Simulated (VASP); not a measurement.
Method: PBE GGA, VASP's PBE PAW potentials (set 64) (plane waves; VASP).

The input files of a VASP run:

**INCAR**
```
! general
SYSTEM  =Si
PREC    =Accurate
ENCUT   =400   ! plane-wave cut-off (eV)
LREAL   =.FALSE.   ! projection in real space or not
LASPH   =.TRUE.

! electronic loop
EDIFF   =1E-8   ! SCF stop (eV)
NELM    =100
ALGO    =Normal   ! blocked Davidson

! smearing
ISMEAR  =0
SIGMA   =0.01

! functional
GGA     =PE   ! PBE

! output
LWAVE   =.FALSE.
LCHARG  =.FALSE.

! other
LEPSILON=.TRUE.
```

**POSCAR**
```
Si
1.0
  0.0000000000   2.7342071091   2.7342071091
  2.7342071091   0.0000000000   2.7342071091
  2.7342071091   2.7342071091   0.0000000000
Si
2
Direct
  0.0000000000   0.0000000000   0.0000000000
  0.2500000000   0.2500000000   0.2500000000
```

KPOINTS:
```
Automatic mesh
0
Gamma
8 8 8
0 0 0
```

POTCAR, in this order: Si (PBE.64 set). Program: vasp_std.

The run wrote:

### OSZICAR
```
...
RMM:  13    -0.353011273424E+02   -0.61795E-09    0.36501E-07   212   0.710E-05
 Linear response G [H, r] |phi>, progress :
  Direction:   3
       N       E                     dE             d eps       ncg     rms
RMM:   1    -0.225607084182E+02   -0.22561E+02    0.99217E+01  1060   0.466E+01
RMM:   2    -0.185022707324E+02    0.40584E+01   -0.23391E+00   742   0.112E+01
RMM:   3    -0.185066614018E+02   -0.43907E-02   -0.80836E-02   752   0.185E+00
RMM:   4    -0.185053497270E+02    0.13117E-02   -0.27619E-03   780   0.333E-01
RMM:   5    -0.185052988182E+02    0.50909E-04   -0.11141E-04   794   0.624E-02
RMM:   6    -0.185052970638E+02    0.17544E-05   -0.49287E-06   806   0.128E-02
RMM:   7    -0.185052969494E+02    0.11431E-06    0.84912E-07   813   0.263E-03
RMM:   8    -0.185052969479E+02    0.15851E-08    0.43672E-06   761   0.583E-04
RMM:   9    -0.185052969764E+02   -0.28501E-07    0.45419E-06   646   0.162E-04
RMM:  10    -0.185052969501E+02    0.26220E-07    0.17811E-06   477   0.791E-05
RMM:  11    -0.185052969678E+02   -0.17666E-07    0.51478E-06   342   0.706E-05
RMM:  12    -0.185052969670E+02    0.80976E-09   -0.14676E-07   235   0.696E-05
RMM:  13    -0.185052969662E+02    0.83527E-09   -0.12940E-06   195   0.695E-05
RMM:  14    -0.185052969651E+02    0.10089E-08   -0.77739E-07   165   0.692E-05
 Linear response to external field (no local field effect), progress :
  Direction:   1
       N       E                     dE             d eps       ncg     rms          rms(c)
RMM:   1    -0.191157427785E+01   -0.19116E+01   -0.96016E+00   952   0.509E+00
RMM:   2    -0.196986089363E+01   -0.58287E-01   -0.23675E-02   736   0.100E+00
RMM:   3    -0.197034317852E+01   -0.48228E-03   -0.51614E-04   731   0.114E-01
RMM:   4    -0.197035361876E+01   -0.10440E-04   -0.15416E-05   749   0.182E-02
RMM:   5    -0.197035396182E+01   -0.34305E-06   -0.60432E-07   751   0.281E-03
RMM:   6    -0.197035397043E+01   -0.86165E-08   -0.44978E-08   703   0.490E-04
 Linear response to external field (no local field effect), progress :
  Direction:   2
       N       E                     dE             d eps       ncg     rms          rms(c)
RMM:   1    -0.193027399211E+01   -0.19303E+01   -0.96415E+00   949   0.512E+00
RMM:   2    -0.198435508172E+01   -0.54081E-01   -0.22995E-02   745   0.976E-01
RMM:   3    -0.198480029725E+01   -0.44522E-03   -0.47974E-04   732   0.109E-01
RMM:   4    -0.198480993585E+01   -0.96386E-05   -0.14029E-05   755   0.172E-02
RMM:   5    -0.198481025053E+01   -0.31468E-06   -0.52695E-07   750   0.263E-03
RMM:   6    -0.198481025990E+01   -0.93702E-08   -0.36050E-08   697   0.456E-04
 Linear response to external field (no local field effect), progress :
  Direction:   3
       N       E                     dE             d eps       ncg     rms          rms(c)
RMM:   1    -0.690631530830E+00   -0.69063E+00   -0.34235E+00   950   0.352E+00
RMM:   2    -0.707259922042E+00   -0.16628E-01   -0.96426E-03   730   0.703E-01
RMM:   3    -0.707436389801E+00   -0.17647E-03   -0.17218E-04   727   0.799E-02
RMM:   4    -0.707439310341E+00   -0.29205E-05   -0.46724E-06   746   0.121E-02
RMM:   5    -0.707439397501E+00   -0.87160E-07   -0.14674E-07   742   0.176E-03
RMM:   6    -0.707439399722E+00   -0.22207E-08   -0.63703E-09   700   0.301E-04
 Linear response to external field, progress :
  Direction:   1
       N       E                     dE             d eps       ncg     rms          rms(c)
RMM:   1    -0.150871668981E+01   -0.15087E+01   -0.75344E+00  1914   0.456E+00
RMM:   2    -0.155379875650E+01   -0.45082E-01   -0.19211E-02  1501   0.895E-01    0.161E+00
RMM:   3    -0.151699028370E+01    0.36808E-01   -0.32274E-02  1464   0.100E+00    0.908E-01
RMM:   4    -0.157051263063E+01   -0.53522E-01   -0.35866E-02  1467   0.111E+00    0.174E-01
RMM:   5    -0.159101664647E+01   -0.20504E-01   -0.13093E-03  1473   0.287E-01    0.346E-02
RMM:   6    -0.159213733757E+01   -0.11207E-02   -0.33054E-05  1538   0.431E-02    0.183E-02
RMM:   7    -0.159306920682E+01   -0.93187E-03   -0.13920E-05  1489   0.293E-02    0.193E-03
RMM:   8    -0.159313374255E+01   -0.64536E-04   -0.31888E-07  1592   0.364E-03    0.645E-04
RMM:   9    -0.159313537082E+01   -0.16283E-05   -0.31173E-08  1531   0.181E-03    0.289E-04
RMM:  10    -0.159313703160E+01   -0.16608E-05    0.11539E-07  1479   0.327E-04    0.578E-05
RMM:  11    -0.159313652726E+01    0.50434E-06    0.43401E-08   998   0.599E-05    0.160E-05
RMM:  12    -0.159313697810E+01   -0.45085E-06   -0.26388E-09   570   0.464E-05    0.210E-06
 Linear response to external field, progress :
  Direction:   2
       N       E                     dE             d eps       ncg     rms          rms(c)
RMM:   1    -0.151135933876E+01   -0.15114E+01   -0.75609E+00  1925   0.459E+00
RMM:   2    -0.155382897830E+01   -0.42470E-01   -0.18560E-02  1500   0.891E-01    0.161E+00
RMM:   3    -0.151699324739E+01    0.36836E-01   -0.32210E-02  1466   0.100E+00    0.908E-01
RMM:   4    -0.157053957989E+01   -0.53546E-01   -0.35955E-02  1467   0.111E+00    0.174E-01
RMM:   5    -0.159100872133E+01   -0.20469E-01   -0.13153E-03  1476   0.287E-01    0.345E-02
RMM:   6    -0.159213929740E+01   -0.11306E-02   -0.33782E-05  1534   0.433E-02    0.184E-02
RMM:   7    -0.159306779367E+01   -0.92850E-03   -0.14068E-05  1488   0.295E-02    0.194E-03
RMM:   8    -0.159313384471E+01   -0.66051E-04   -0.32682E-07  1596   0.368E-03    0.651E-04
RMM:   9    -0.159313530454E+01   -0.14598E-05   -0.34234E-08  1531   0.182E-03    0.291E-04
RMM:  10    -0.159313697891E+01   -0.16744E-05    0.32334E-08  1483   0.328E-04    0.575E-05
RMM:  11    -0.159313648114E+01    0.49777E-06    0.22488E-07  1008   0.608E-05    0.160E-05
RMM:  12    -0.159313693278E+01   -0.45163E-06    0.67256E-08   578   0.471E-05    0.205E-06
 Linear response to external field, progress :
  Direction:   3
       N       E                     dE             d eps       ncg     rms          rms(c)
RMM:   1    -0.151240376814E+01   -0.15124E+01   -0.75713E+00  1928   0.459E+00
RMM:   2    -0.155383676076E+01   -0.41433E-01   -0.18427E-02  1500   0.890E-01    0.161E+00
RMM:   3    -0.151699462052E+01    0.36842E-01   -0.32188E-02  1466   0.100E+00    0.908E-01
RMM:   4    -0.157054619655E+01   -0.53552E-01   -0.35969E-02  1467   0.111E+00    0.174E-01
RMM:   5    -0.159100924167E+01   -0.20463E-01   -0.13165E-03  1476   0.288E-01    0.345E-02
RMM:   6    -0.159213886071E+01   -0.11296E-02   -0.33931E-05  1531   0.434E-02    0.184E-02
RMM:   7    -0.159306746344E+01   -0.92860E-03   -0.14118E-05  1492   0.295E-02    0.194E-03
RMM:   8    -0.159313383283E+01   -0.66369E-04   -0.33129E-07  1594   0.368E-03    0.652E-04
RMM:   9    -0.159313530320E+01   -0.14704E-05   -0.58656E-08  1529   0.183E-03    0.291E-04
RMM:  10    -0.159313697702E+01   -0.16738E-05   -0.18953E-11  1487   0.328E-04    0.574E-05
RMM:  11    -0.159313648535E+01    0.49167E-06   -0.54800E-08  1007   0.610E-05    0.160E-05
RMM:  12    -0.159313694233E+01   -0.45698E-06   -0.15042E-08   578   0.469E-05    0.204E-06
```

### OUTCAR
```
------------------------ aborting loop because EDIFF is reached ----------------------------------------

 HEAD OF MICROSCOPIC STATIC DIELECTRIC TENSOR (INDEPENDENT PARTICLE, excluding Hartree and local field effects)
 ------------------------------------------------------
          14.758754     0.000000    -0.000000
           0.000000    14.758754    -0.000000
          -0.000000    -0.000000    14.758754
 ------------------------------------------------------

 MACROSCOPIC STATIC DIELECTRIC TENSOR (including local field effects in DFT)
 ------------------------------------------------------
          14.139470     0.000000    -0.000000
          -0.000000    14.139470     0.000000
           0.000000     0.000000    14.139470
 ------------------------------------------------------

 PIEZOELECTRIC TENSOR (including local field effects)  for field in x, y, z        (e  Angst)
          XX          YY          ZZ          XY          YZ          ZX
  --------------------------------------------------------------------------------
  x     0.00000     0.00000     0.00000     0.00000     0.00000     0.00000
  y     0.00000    -0.00000     0.00000     0.00000    -0.00000    -0.00000
  z     0.00000     0.00000     0.00000     0.00000     0.00000     0.00000

 PIEZOELECTRIC TENSOR (including local field effects)  for field in x, y, z        (C/m^2)
          XX          YY          ZZ          XY          YZ          ZX
  --------------------------------------------------------------------------------
  x     0.00000     0.00000     0.00000     0.00000     0.00000     0.00000
  y     0.00000    -0.00000     0.00000     0.00000    -0.00000    -0.00000
  z     0.00000     0.00000     0.00000     0.00000     0.00000     0.00000

 BORN EFFECTIVE CHARGES (including local field effects) (in |e|, cummulative output)
 ---------------------------------------------------------------------------------
 ion    1
    1     0.00000    -0.00000     0.00000
    2     0.00000     0.00000    -0.00000
    3     0.00000     0.00000     0.00000
 ion    2
    1    -0.00000     0.00000    -0.00000
    2    -0.00000    -0.00000     0.00000
    3    -0.00000     0.00000    -0.00000
```
(Selected blocks of OUTCAR.)

File OUTCAR:
```
 val. band max:        5.6194295737   @ k =   0.0000   0.0000   0.0000

 cond. band min:       6.2693054820   @ k =   0.3750   0.3750   0.0000


 Fermi energy:         5.7272633169

 k-point     1 :       0.0000    0.0000    0.0000
  band No.  band energies     occupation
      1      -6.1968      2.00000
      2       5.6194      2.00000
      3       5.6194      2.00000
      4       5.6194      2.00000
      5       8.1760      0.00000
      6       8.1760      0.00000
      7       8.1760      0.00000
      8       8.7551      0.00000

 k-point     2 :       0.1250    0.0000    0.0000
  band No.  band energies     occupation
      1      -5.9963      2.00000
      2       4.0284      2.00000
      3       5.3369      2.00000
      4       5.3369      2.00000
      5       8.0630      0.00000
      6       8.5917      0.00000
      7       8.5917      0.00000
      8      10.1536      0.00000

 k-point     3 :       0.2500    0.0000    0.0000
  band No.  band energies     occupation
      1      -5.4118      2.00000
      2       1.7326      2.00000
      3       4.8741      2.00000
      4       4.8741      2.00000
      5       7.5794      0.00000
      6       9.1095      0.00000
      7       9.1095      0.00000
      8      12.3721      0.00000

 k-point     4 :       0.3750    0.0000    0.0000
  band No.  band energies     occupation
      1      -4.5371      2.00000
      2      -0.2521      2.00000
      3       4.5513      2.00000
      4       4.5513      2.00000
      5       7.2148      0.00000
      6       9.0724      0.00000
      7       9.0724      0.00000
      8      13.4575      0.00000

 k-point     5 :       0.5000    0.0000    0.0000
  band No.  band energies     occupation
      1      -3.9176      2.00000
      2      -1.2504      2.00000
      3       4.4406      2.00000
      4       4.4406      2.00000
      5       7.0867      0.00000
      6       8.9684      0.00000
      7       8.9684      0.00000
...
```

The dielectric response may not be converged in the k-mesh; for small gaps it tends to come out too large.

The compound is Si in the diamond structure. It was relaxed first.
